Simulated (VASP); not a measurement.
VASP runs on CsSnBr$_{3}$ (space group Pm-3m) share one base input (PBE GGA, plane waves, VASP's PBE PAW potentials (set 64)) and change the settings named in each case.

POSCAR:
```
CsSnBr3
5.839010
  1.0000000000   0.0000000000   0.0000000000
  0.0000000000   1.0000000000   0.0000000000
  0.0000000000   0.0000000000   1.0000000000
Cs Sn Br
1 1 3
direct
  0.0000000000   0.0000000000   0.0000000000
  0.5000000000   0.5000000000   0.5000000000
  0.5000000000   0.0000000000   0.5000000000
  0.0000000000   0.5000000000   0.5000000000
  0.5000000000   0.5000000000   0.0000000000
```

**INCAR**
```
SYSTEM  =  CsSnBr3
PREC  =  Accurate; ENCUT  =  300; LREAL  =  .FALSE.
LASPH  =  .TRUE.
EDIFF  =  1E-6; NELM  =  100; ALGO  =  Normal
LMAXMIX  =  4
ISMEAR  =  0; SIGMA  =  0.01
GGA  =  PE
ISIF  =  2
LWAVE  =  .FALSE.; LCHARG  =  .FALSE.
```

KPOINTS:
```
Automatic mesh
0
Gamma
3 3 3
0 0 0
```

POTCAR, in this order: Cs_sv Sn_d Br (PBE.64 set). Program: vasp_std.

```tsv
change	E(σ→0) (eV/atom)	pressure (GPa)
base run	-3.1971	0.14
GGA removed, POTCAR Cs_sv Sn_d Br (LDA.64 set)	-3.5871	-2.35
GGA_COMPAT = .FALSE., LNONCOLLINEAR = .TRUE., LSORBIT = .TRUE., MAGMOM = 0.0 0.0 0.0 0.0 0.0 0.0 0.0 0.0 0.0 0.0 0.0 0.0 0.0 0.0 0.0, program vasp_ncl	-3.2539	0.13
KPOINTS 4×4×4 Γ-centred mesh	-3.1548	0.68
```
 Energies of different potentials or functionals have different zeros.  Unless said otherwise, spin-orbit coupling is left out, though it shifts the bands of the heavy elements here. At 300 eV the pressure can carry a Pulay error. The 3×3×3 mesh of the base run is not converged: it misses the zone corner R, where the band edges lie, and the 4×4×4 mesh alone takes the pressure from 0.14 to 0.68 GPa. Absolute energies and pressures on the 3×3×3 mesh are therefore rough, and the other changes are best read only against the base run on that same mesh.

Left out are runs that ran out of time, are held back, or changed the cell or the kind of run, fixed moments of cells without a moment, rows past the twelfth, gaps on odd meshes, pressures of charged cells and columns that move by less than the noise.

The structure comes from a computed database's CsSnBr3 entry (Pm-3m); how it stands against other phases isn't given here. The cell was not relaxed at this level.
